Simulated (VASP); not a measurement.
Method: LDA (Ceperley-Alder, Perdew-Zunger), VASP's LDA PAW potentials (set 64) (plane waves; VASP 6.6.1).

A VASP calculation is set up with these files.

**POSCAR**
```
HgSe
1
    0.0000000000     3.0400000000     3.0400000000
    3.0400000000     0.0000000000     3.0400000000
    3.0400000000     3.0400000000     0.0000000000
Hg Se
1 1
Direct
  0.0000000000   0.0000000000   0.0000000000
  0.2500000000   0.2500000000   0.2500000000
```

**KPOINTS**
```
Automatic mesh
0
Gamma
7 7 7
0 0 0
```

### INCAR
```
ALGO=Normal
EDIFF=1E-6
EDIFFG=-0.01
ENCUT=520
IBRION=2
ISIF=3
ISMEAR=0
LASPH=.TRUE.
LCHARG=.FALSE.
LMAXMIX=6
LREAL=.FALSE.
LWAVE=.FALSE.
NELM=100
NSW=60
PREC=Accurate
SIGMA=0.05
SYSTEM=HgSe
```

POTCAR, in this order: Hg Se (LDA.64 set). Program: vasp_std.

The run wrote:

File OSZICAR:
```
       N       E                     dE             d eps       ncg     rms          rms(c)
DAV:   1     0.108680908584E+03    0.10868E+03   -0.88182E+03   528   0.125E+03
DAV:   2    -0.108150339759E+01   -0.10976E+03   -0.10426E+03   565   0.277E+02
DAV:   3    -0.577284101195E+01   -0.46913E+01   -0.46647E+01   615   0.586E+01
DAV:   4    -0.580111922410E+01   -0.28278E-01   -0.28270E-01   545   0.450E+00
DAV:   5    -0.580128683818E+01   -0.16761E-03   -0.16761E-03   620   0.325E-01    0.844E+00
DAV:   6    -0.551077274638E+01    0.29051E+00   -0.60296E-01   720   0.123E+01    0.638E+00
DAV:   7    -0.549423454530E+01    0.16538E-01   -0.12518E-01   550   0.304E+00    0.268E+00
DAV:   8    -0.549086770559E+01    0.33668E-02   -0.17674E-02   540   0.196E+00    0.217E-01
DAV:   9    -0.549056013584E+01    0.30757E-03   -0.18644E-03   590   0.705E-01    0.664E-02
DAV:  10    -0.549054250910E+01    0.17627E-04   -0.12099E-04   540   0.131E-01    0.298E-02
DAV:  11    -0.549054529118E+01   -0.27821E-05   -0.53854E-05   575   0.103E-01    0.237E-02
DAV:  12    -0.549054164336E+01    0.36478E-05   -0.12925E-05   575   0.567E-02    0.536E-03
DAV:  13    -0.549054170882E+01   -0.65454E-07   -0.62706E-07   275   0.621E-03
   1 F= -.54905417E+01 E0= -.54904293E+01  d E =-.549054E+01
```

**OUTCAR**
```
------------------------ aborting loop because EDIFF is reached ----------------------------------------
  FORCE on cell =-STRESS in cart. coord.  units (eV):
  Direction    XX          YY          ZZ          XY          YZ          ZX
  --------------------------------------------------------------------------------------
  Total        0.0104984      0.0104984      0.0104984     -0.0000000      0.0000000     -0.0000000
  in kB        0.2993540      0.2993540      0.2993540     -0.0000000      0.0000000     -0.0000000
  external PRESSURE =       0.2993540 kB  Pullay stress =       0.0000000 kB
  volume of cell :       56.19
      direct lattice vectors                 reciprocal lattice vectors
     0.000000000  3.040000000  3.040000000    -0.164473684  0.164473684  0.164473684
     3.040000000  0.000000000  3.040000000     0.164473684 -0.164473684  0.164473684
     3.040000000  3.040000000  0.000000000     0.164473684  0.164473684 -0.164473684
  FREE ENERGIE OF THE ION-ELECTRON SYSTEM (eV)
  ---------------------------------------------------
  free  energy   TOTEN  =        -5.4905417088 eV

  energy  without entropy=       -5.4903168366  energy(sigma->0) =       -5.49042927

 reached required accuracy - stopping structural energy minimisation
```
(Selected blocks of OUTCAR.)

The compound is HgSe in the zinc blende structure. The relaxation of cell and ions met its stopping criterion at the first step, so the cell kept its starting lattice constant of 6.08 Å.
